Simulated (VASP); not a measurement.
VASP runs on Bi$_{2}$Te$_{3}$ (space group R-3m) share one base input (PBE GGA, plane waves, VASP's PBE PAW potentials (set 64)) and change the settings named in each case.

**KPOINTS**
```
Automatic mesh
0
Gamma
4 4 4
0 0 0
```

INCAR:
```
LASPH = .True.   # aspherical one-centre terms
SYSTEM = Bi2Te3
LMAXMIX = 4   # l cut-off of mixed one-centre charges
LCHARG = .False.
EDIFF = 1E-6
ENCUT = 300   # plane-wave cut-off (eV)
PREC = Accurate
GGA = PE   # PBE
ALGO = Normal   # blocked Davidson
ISIF = 2
LREAL = .False.   # projection in real space or not
SIGMA = 0.02
LWAVE = .False.
NELM = 100   # most electronic steps
ISMEAR = -1   # Fermi-Dirac
```

**POSCAR**
```
Bi2Te3
1
    2.2581060000     1.3037180000    10.9911370000
   -2.2581060000     1.3037180000    10.9911370000
    0.0000000000    -2.6074370000    10.9911370000
Bi Te
2 3
Direct
  0.6031700000   0.6031700000   0.6031700000
  0.3968300000   0.3968300000   0.3968300000
  0.7831930000   0.7831930000   0.7831930000
  0.2168070000   0.2168070000   0.2168070000
  0.0000000000   0.0000000000   0.0000000000
```

POTCAR, in this order: Bi_d Te (PBE.64 set). Program: vasp_std.

**Question.** The input is changed, and against the base run the pressure rises by 0.43 GPa; the largest force falls by 0.132 eV/Å; the band gap falls by 0.48 eV. Which change was made?
A. KPOINTS 7×7×7 Γ-centred mesh
B. GGA removed, POTCAR Bi_d Te (LDA.64 set)
C. GGA_COMPAT = .FALSE., LNONCOLLINEAR = .TRUE., LSORBIT = .TRUE., MAGMOM = 0.0 0.0 0.0 0.0 0.0 0.0 0.0 0.0 0.0 0.0 0.0 0.0 0.0 0.0 0.0, program vasp_ncl

**Answer.** C, GGA_COMPAT = .FALSE., LNONCOLLINEAR = .TRUE., LSORBIT = .TRUE., MAGMOM = 0.0 0.0 0.0 0.0 0.0 0.0 0.0 0.0 0.0 0.0 0.0 0.0 0.0 0.0 0.0, program vasp_ncl

At this cut-off the stress carries a Pulay error, which pulls relaxed volumes low. Unless said otherwise, spin-orbit coupling is left out, though it shifts the bands of the heavy elements here.

The structure comes from a computed database's Bi2Te3 entry; how it stands against other phases isn't given here. The cell was not relaxed at this level, forces remain on its atoms, and it may have been scaled.
